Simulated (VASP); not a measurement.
```
CELL_PARAMETERS angstrom
      0.00000     3.00149     3.00149
      3.00149     0.00000     3.00149
      3.00149     3.00149     0.00000
ATOMIC_POSITIONS crystal
  Li 0.25000 0.25000 0.25000
  Li 0.75000 0.75000 0.75000
  Se 0.00000 0.00000 0.00000
```

All values below come from PBE GGA, VASP's PBE PAW potentials (set 64) (plane waves; VASP 6.6.1). Run with 600 eV cut-off, 8×8×8 Γ-centred mesh, Gaussian smearing of 0.050 eV, potentials Li_sv Se.

Stress in GPa, positive for a compressed cell; the cube axes lie along x, y and z, and the ions stay on their sites.

```csv
strain,σxx,σyy,σzz
none,0.00,0.00,0.00
"εxx = -2.0 %, εyy = -2.0 %, εzz = -2.0 %",2.31,2.31,2.31
εxx = +0.5 %,-0.34,-0.09,-0.09
```

**Question.** Fit C11 and C12 to these rows, and predict the stress for εxx = +4.0 %, εyy = +4.0 %, εzz = +4.0 %.

**Answer.** Least squares on Δσ_i = −C11 ε_i − C12 (ε_j + ε_k) over all components shown gives C11 = 72 GPa and C12 = 22 GPa, and so σxx, σyy, σzz = -4.62, -4.62, -4.62 GPa. The run gave -3.19, -3.19, -3.19 GPa; the difference holds the non-linear terms and numerical noise.

Left out are shears, moved atoms, failed runs and, from the fit, strains over 2.5 %.

The compound is Li2Se in the antifluorite structure.
